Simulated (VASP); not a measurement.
Method: r2SCAN meta-GGA, VASP's PBE PAW potentials (set 64) (plane waves; VASP 6.6.1).

A VASP calculation is set up with these files.

File KPOINTS:
```
Automatic mesh
0
Gamma
6 6 1
0 0 0
```

File POSCAR:
```
Te
1
    4.7804600000     0.0000000000     0.0000000000
   -2.3902300000     4.1400000000     0.0000000000
    0.0000000000     0.0000000000    16.0000000000
Te
2
Direct
  0.0000000000   0.0000000000   0.5000000000
  0.6666670000   0.3333330000   0.5000000000
```

**INCAR**
```
SYSTEM = Te
PREC = Accurate; ENCUT = 400; LREAL = .FALSE.
LASPH = .TRUE.
EDIFF = 1E-6; NELM = 100; ALGO = Normal
LMAXMIX = 4; LMIXTAU = .TRUE.
ISMEAR = 0; SIGMA = 0.05
METAGGA = R2SCAN
IBRION = 2; NSW = 60; ISIF = 4
EDIFFG = -0.01
LWAVE = .FALSE.; LCHARG = .FALSE.
```

POTCAR, in this order: Te (PBE.64 set). Program: vasp_std.

What VASP printed:

File OUTCAR:
```
 ion  position               nearest neighbor table
   1  0.000  0.000  0.500-   2 2.76   2 2.76   2 2.76
   2  0.667  0.333  0.500-   1 2.76   1 2.76   1 2.76
  LATTYP: Found a hexagonal cell.
 ALAT       =     4.7804600000
 C/A-ratio  =     3.3469582425
 Subroutine PRICEL returns:
 Original cell was already a primitive cell.
 Subroutine GETGRP returns: Found 24 space group operations
The static configuration has the point symmetry D_3h.
 The point group associated with its full space group is D_6h.
The dynamic configuration has the point symmetry D_3h.
 Subroutine INISYM returns: Found 24 space group operations
 Subroutine IBZKPT returns following result:
 Found      7 irreducible k-points:

 Following reciprocal coordinates:
            Coordinates               Weight
  0.000000  0.000000  0.000000      1.000000
  0.166667  0.000000  0.000000      6.000000
  0.333333  0.000000  0.000000      6.000000
  0.500000  0.000000  0.000000      3.000000
  0.166667  0.166667  0.000000      6.000000
  0.333333  0.166667  0.000000     12.000000
  0.333333  0.333333  0.000000      2.000000
   k-points           NKPTS =      7   k-points in BZ     NKDIM =      7   number of bands    NBANDS=     10
   number of dos      NEDOS =    301   number of ions     NIONS =      2
   total plane-waves  NPLWV = 110592
   dimension x,y,z NGX =    32 NGY =   32 NGZ =  108
   dimension x,y,z NGXF=    64 NGYF=   64 NGZF=  216
   ions per type =               2
   PREC   = accura    normal or accurate (medium, high low for compatibility)
   ISTART =      0    job   : 0-new  1-cont  2-samecut
   ICHARG =      2    charge: 1-file 2-atom 10-const
   ISPIN  =      1    spin polarized calculation?
   LNONCOLLINEAR =      F non collinear calculations
   LSORBIT =      F    spin-orbit coupling
   INIWAV =      1    electr: 0-lowe 1-rand  2-diag
   ENCUT  =  400.0 eV  29.40 Ry    5.42 a.u.   7.80  7.80 26.09*2*pi/ulx,y,z
   NELM   =    100;   NELMIN=  2; NELMDL= -5     # of ELM steps
   EDIFF  = 0.1E-05   stopping-criterion for ELM
   LREAL  =      F    real-space projection
   NLSPLINE    = F    spline interpolate recip. space projectors
   LMAXMIX     =    4 max onsite mixed and CHGCAR
   VOSKOWN=      0    Vosko Wilk Nusair interpolation
   EDIFFG = -.1E-01   stopping-criterion for IOM
   NSW    =     60    number of steps for IOM
   NBLOCK =      1;   KBLOCK =     60    inner block; outer block
   IBRION =      2    ionic relax: 0-MD 1-quasi-New 2-CG
   NFREE  =      1    steps in history (QN), initial steepest desc. (CG)
   ISIF   =      4    stress and relaxation
   ISYM   =      2    0-nonsym 1-usesym 2-fastsym
   TEIN   =    0.0    initial temperature
   TEBEG  =    0.0;   TEEND  =   0.0 temperature during run
   SMASS  =  -3.00    Nose mass-parameter (am)
   PSTRESS=    0.0 pullay stress
   NELECT =      12.0000    total number of electrons
   EFERMI =   0.00;   METHOD = LEGACY
   ISMEAR =     0;   SIGMA  =   0.05  broadening in eV -4-tet -1-fermi 0-gaus
   IALGO  =     38    algorithm
   LDIAG  =      T    sub-space diagonalisation (order eigenvalues)
   IMIX   =      4    mixing-type and parameters
     AMIX     =   0.40;   BMIX     =  1.00
     AMIX_MAG =   1.60;   BMIX_MAG =  1.00
     AMIN     =   0.10
   METAGGA = R2SCAN    functional components
   VOSKOWN =     0    Vosko Wilk Nusair interpolation
   LHFCALC =     F    Hartree Fock is set to
   LHFONE  =     F    Hartree Fock one center treatment
   AEXX    =    0.0000 exact exchange contribution
   IVDW    =     0    specifies the selected vdW correction
   LEPSILON=     F    determine dielectric tensor
   LRPA    =     F    only Hartree local field effects (RPA)
  energy-cutoff  :      400.00
  volume of cell :      316.66
...
```

File OSZICAR:
```
...
DAV:  42    -0.494070806321E+02    0.15691E-03   -0.19829E-06   162   0.174E-02    0.630E-02
DAV:  43    -0.494098799913E+02   -0.27994E-02   -0.16785E-04   140   0.177E-01    0.885E-02
DAV:  44    -0.494094530032E+02    0.42699E-03   -0.97938E-06   152   0.439E-02    0.104E-01
DAV:  45    -0.494092010874E+02    0.25192E-03   -0.26721E-06   140   0.234E-02    0.101E-01
DAV:  46    -0.494099020576E+02   -0.70097E-03   -0.21387E-05   140   0.614E-02    0.888E-02
DAV:  47    -0.494086723960E+02    0.12297E-02   -0.10601E-04   140   0.148E-01    0.833E-02
DAV:  48    -0.494077434161E+02    0.92898E-03   -0.36381E-04   140   0.248E-01    0.650E-02
DAV:  49    -0.494068102415E+02    0.93317E-03   -0.13675E-03   140   0.480E-01    0.481E-02
DAV:  50    -0.494063126356E+02    0.49761E-03   -0.62355E-04   144   0.352E-01    0.427E-02
DAV:  51    -0.494077626311E+02   -0.14500E-02   -0.18734E-03   140   0.569E-01    0.209E-02
DAV:  52    -0.494083331762E+02   -0.57055E-03   -0.23196E-04   140   0.194E-01    0.118E-02
DAV:  53    -0.494091590985E+02   -0.82592E-03   -0.23685E-03   140   0.564E-01    0.107E-02
DAV:  54    -0.494095424921E+02   -0.38339E-03   -0.49363E-05   156   0.103E-01    0.633E-03
DAV:  55    -0.494093658871E+02    0.17661E-03   -0.13896E-04   140   0.165E-01    0.244E-03
DAV:  56    -0.494098302474E+02   -0.46436E-03   -0.73816E-05   140   0.950E-02    0.690E-03
DAV:  57    -0.494098525349E+02   -0.22287E-04   -0.34941E-05   140   0.858E-02    0.618E-03
DAV:  58    -0.494101135070E+02   -0.26097E-03   -0.86944E-05   140   0.104E-01    0.411E-03
DAV:  59    -0.494101091490E+02    0.43580E-05   -0.33112E-07   126   0.619E-03    0.389E-03
DAV:  60    -0.494101137829E+02   -0.46339E-05   -0.30058E-06   140   0.253E-02    0.474E-03
DAV:  61    -0.494103923444E+02   -0.27856E-03   -0.93090E-05   140   0.996E-02    0.219E-03
DAV:  62    -0.494104078385E+02   -0.15494E-04   -0.33790E-06   152   0.222E-02    0.280E-03
DAV:  63    -0.494103837164E+02    0.24122E-04   -0.59094E-06   140   0.312E-02    0.300E-03
DAV:  64    -0.494104166205E+02   -0.32904E-04   -0.60627E-06   140   0.274E-02    0.423E-03
DAV:  65    -0.494104180671E+02   -0.14466E-05   -0.22446E-06   140   0.183E-02    0.388E-03
DAV:  66    -0.494104247549E+02   -0.66878E-05   -0.33049E-06   140   0.220E-02    0.416E-03
DAV:  67    -0.494104359928E+02   -0.11238E-04   -0.16810E-06   140   0.152E-02    0.430E-03
DAV:  68    -0.494104338461E+02    0.21467E-05   -0.45592E-07    92   0.914E-03    0.385E-03
DAV:  69    -0.494104329226E+02    0.92355E-06   -0.62955E-07    92   0.975E-03
   1 F= -.49410433E+02 E0= -.49407999E+02  d E =-.494104E+02
       N       E                     dE             d eps       ncg     rms          rms(c)
DAV:   1    -0.504766509835E+02   -0.10662E+01   -0.36226E+01   150   0.330E+01    0.643E+00
DAV:   2    -0.498851095255E+02    0.59154E+00   -0.99384E-01   142   0.680E+00    0.237E+00
DAV:   3    -0.496950943725E+02    0.19002E+00   -0.43047E-01   144   0.340E+00    0.657E-01
DAV:   4    -0.497481098735E+02   -0.53016E-01   -0.57390E-02   172   0.180E+00    0.583E-01
DAV:   5    -0.497018277755E+02    0.46282E-01   -0.60477E-02   148   0.172E+00    0.311E-01
DAV:   6    -0.497701006067E+02   -0.68273E-01   -0.52332E-02   146   0.168E+00    0.171E-01
DAV:   7    -0.497011804529E+02    0.68920E-01   -0.54947E-02   142   0.164E+00    0.156E-01
DAV:   8    -0.497183719820E+02   -0.17192E-01   -0.22449E-02   140   0.145E+00    0.569E-02
DAV:   9    -0.496967358933E+02    0.21636E-01   -0.23700E-02   142   0.142E+00    0.503E-02
DAV:  10    -0.497109092876E+02   -0.14173E-01   -0.16824E-02   140   0.131E+00    0.514E-02
DAV:  11    -0.497107420118E+02    0.16728E-03   -0.79823E-03   140   0.108E+00    0.320E-02
DAV:  12    -0.497123504968E+02   -0.16085E-02   -0.56955E-03   140   0.894E-01    0.163E-02
DAV:  13    -0.497100625465E+02    0.22880E-02   -0.33598E-03   140   0.739E-01    0.137E-02
DAV:  14    -0.497094174178E+02    0.64513E-03   -0.28842E-04   146   0.234E-01    0.112E-02
DAV:  15    -0.497094667705E+02   -0.49353E-04   -0.33757E-04   140   0.270E-01    0.453E-03
DAV:  16    -0.497096612279E+02   -0.19446E-03   -0.82209E-04   140   0.347E-01    0.330E-03
DAV:  17    -0.497098919132E+02   -0.23069E-03   -0.11007E-04   140   0.119E-01    0.317E-03
DAV:  18    -0.497099095536E+02   -0.17640E-04   -0.73083E-06   140   0.315E-02    0.309E-03
DAV:  19    -0.497099017908E+02    0.77628E-05   -0.49440E-06   140   0.240E-02    0.196E-03
DAV:  20    -0.497099104814E+02   -0.86907E-05   -0.19338E-06   144   0.197E-02    0.919E-04
DAV:  21    -0.497099143027E+02   -0.38213E-05   -0.17358E-06   140   0.166E-02    0.571E-04
DAV:  22    -0.497099142993E+02    0.33325E-08   -0.55162E-09   100   0.969E-04
   2 F= -.49709914E+02 E0= -.49706092E+02  d E =-.299481E+00
       N       E                     dE             d eps       ncg     rms          rms(c)
DAV:   1    -0.497736027117E+02   -0.63688E-01   -0.22382E+00   152   0.802E+00    0.203E+00
DAV:   2    -0.497225749603E+02    0.51028E-01   -0.15941E-01   142   0.180E+00    0.317E-01
DAV:   3    -0.497197726789E+02    0.28023E-02   -0.10714E-02   148   0.828E-01    0.191E-01
DAV:   4    -0.497397106224E+02   -0.19938E-01   -0.12914E-02   142   0.109E+00    0.764E-02
DAV:   5    -0.497184823428E+02    0.21228E-01   -0.13964E-02   144   0.104E+00    0.614E-02
DAV:   6    -0.497265671263E+02   -0.80848E-02   -0.10269E-02   140   0.108E+00    0.356E-02
DAV:   7    -0.497218069847E+02    0.47601E-02   -0.57507E-03   140   0.763E-01    0.239E-02
DAV:   8    -0.497225323468E+02   -0.72536E-03   -0.94139E-04   140   0.391E-01    0.247E-02
DAV:   9    -0.497211118397E+02    0.14205E-02   -0.86652E-04   140   0.343E-01    0.187E-02
DAV:  10    -0.497218426008E+02   -0.73076E-03   -0.26364E-03   140   0.487E-01    0.205E-02
DAV:  11    -0.497222536123E+02   -0.41101E-03   -0.83395E-04   140   0.304E-01    0.248E-02
DAV:  12    -0.497222199679E+02    0.33644E-04   -0.35482E-04   140   0.260E-01    0.781E-03
DAV:  13    -0.497223749051E+02   -0.15494E-03   -0.13516E-04   140   0.148E-01    0.930E-03
DAV:  14    -0.497225071703E+02   -0.13227E-03   -0.12355E-04   140   0.143E-01    0.860E-03
DAV:  15    -0.497224491693E+02    0.58001E-04   -0.45542E-05   140   0.834E-02    0.794E-04
DAV:  16    -0.497225047327E+02   -0.55563E-04   -0.54494E-05   140   0.761E-02    0.750E-04
DAV:  17    -0.497225178164E+02   -0.13084E-04   -0.30750E-06   152   0.261E-02    0.520E-04
DAV:  18    -0.497225219086E+02   -0.40922E-05   -0.15503E-06   138   0.156E-02    0.187E-04
DAV:  19    -0.497225234482E+02   -0.15396E-05   -0.73473E-07    84   0.916E-03    0.827E-05
DAV:  20    -0.497225237353E+02   -0.28710E-06   -0.23184E-07    88   0.683E-03
   3 F= -.49722524E+02 E0= -.49718158E+02  d E =-.312091E+00
       N       E                     dE             d eps       ncg     rms          rms(c)
DAV:   1    -0.497232181087E+02   -0.69466E-03   -0.29591E-02   150   0.936E-01    0.204E-01
DAV:   2    -0.497227881275E+02    0.42998E-03   -0.60576E-04   142   0.209E-01    0.496E-02
DAV:   3    -0.497225199438E+02    0.26818E-03   -0.30316E-04   140   0.132E-01    0.276E-02
DAV:   4    -0.497220619897E+02    0.45795E-03   -0.12336E-03   144   0.293E-01    0.109E-02
DAV:   5    -0.497225288122E+02   -0.46682E-03   -0.84257E-04   140   0.247E-01    0.575E-03
DAV:   6    -0.497226033164E+02   -0.74504E-04   -0.16580E-04   140   0.133E-01    0.625E-03
DAV:   7    -0.497223770662E+02    0.22625E-03   -0.18183E-04   140   0.143E-01    0.203E-03
DAV:   8    -0.497226183460E+02   -0.24128E-03   -0.26599E-04   140   0.151E-01    0.368E-03
DAV:   9    -0.497226424482E+02   -0.24102E-04   -0.45884E-05   144   0.818E-02    0.327E-03
DAV:  10    -0.497226376373E+02    0.48109E-05   -0.96503E-06   140   0.416E-02    0.679E-04
DAV:  11    -0.497226537944E+02   -0.16157E-04   -0.15618E-05   144   0.427E-02    0.186E-03
DAV:  12    -0.497226588576E+02   -0.50633E-05   -0.35080E-06   146   0.178E-02    0.114E-03
DAV:  13    -0.497226582275E+02    0.63009E-06   -0.22661E-06   140   0.181E-02
   4 F= -.49722658E+02 E0= -.49718234E+02  d E =-.312225E+00
```

**OUTCAR**
```
------------------------ aborting loop because EDIFF is reached ----------------------------------------
  FORCE on cell =-STRESS in cart. coord.  units (eV):
  Direction    XX          YY          ZZ          XY          YZ          ZX
  --------------------------------------------------------------------------------------
  Total       -0.0022785     -0.0022785     -0.0061140      0.0000000      0.0000000     -0.0000000
  in kB       -0.0115284     -0.0115284     -0.0309347      0.0000000      0.0000000     -0.0000000
  external PRESSURE =      -0.0179972 kB  Pullay stress =       0.0000000 kB
  volume of cell :      316.66
      direct lattice vectors                 reciprocal lattice vectors
     5.073807221 -0.000000000  0.000000000     0.197090657  0.113790337 -0.000000000
    -2.536903610  4.394046226 -0.000000000     0.000000000  0.227580674 -0.000000000
     0.000000000  0.000000000 14.203370919    -0.000000000  0.000000000  0.070405822
 POSITION                                       TOTAL-FORCE (eV/Angst)
 -----------------------------------------------------------------------------------
      2.53690      4.39405      7.10169         0.000000     -0.000000      0.000000
      2.53691      1.46468      7.10169        -0.000000      0.000000      0.000000
 -----------------------------------------------------------------------------------
    total drift:                               -0.000803      0.000464      0.000000
  FREE ENERGIE OF THE ION-ELECTRON SYSTEM (eV)
  ---------------------------------------------------
  free  energy   TOTEN  =       -49.7226582275 eV

  energy  without entropy=      -49.7138103501  energy(sigma->0) =      -49.71823429

 reached required accuracy - stopping structural energy minimisation
```
(Selected blocks of OUTCAR.)

**CONTCAR**
```
Te
   1.00000000000000
     5.0738072208200373   -0.0000000000000000    0.0000000000000000
    -2.5369036104100187    4.3940462262704507   -0.0000000000000000
     0.0000000000000000    0.0000000000000000   14.2033709192228947
  Te
     2
Direct
     1.0000000000000000    1.0000000000000000    0.5000000000000000
     0.6666669999999968    0.3333330000000032    0.5000000000000000
```

The cell holds a wide vacuum, so values per volume refer to the whole cell.

The cell is a flat honeycomb sheet of Te with vacuum, a hypothetical structure that symmetry keeps flat during the relaxation. ISIF = 4 holds the cell volume fixed, so c shrinks only because the sheet widens in plane; c is no property of the sheet.
